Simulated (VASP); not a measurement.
```
ZrS2
1.0
    1.84316    -3.12860     0.00000
    1.84316     3.12860     0.00000
    0.00000     0.00000     6.34084
Zr S
1 2
Direct
  0.00000   0.00000   0.00000
  0.33333   0.66667   0.22838
  0.66667   0.33333   0.77162
```

All values below come from PBE GGA, VASP's PBE PAW potentials (set 64) (plane waves; VASP). Settings: 480 eV cut-off, 6×6×4 Γ-centred mesh, Gaussian smearing of 0.050 eV, potentials Zr_sv S.

Without a dispersion term in the relaxation, distances and binding between the weakly bound layers, chains or molecules are unreliable, and so is what depends on them.

Question: What does the run give for the energy per atom (σ→0), pressure, largest force?

Answer: 
```yaml
energy per atom (σ→0): -7.138 eV/atom
pressure: 1.98 GPa
largest_force: 0.197 eV/Å
```

Total energies compare only between runs with the same potentials, cut-off and functional.

The compound is ZrS2 in the 1T layered structure. This cell was strained or had an atom moved on purpose.
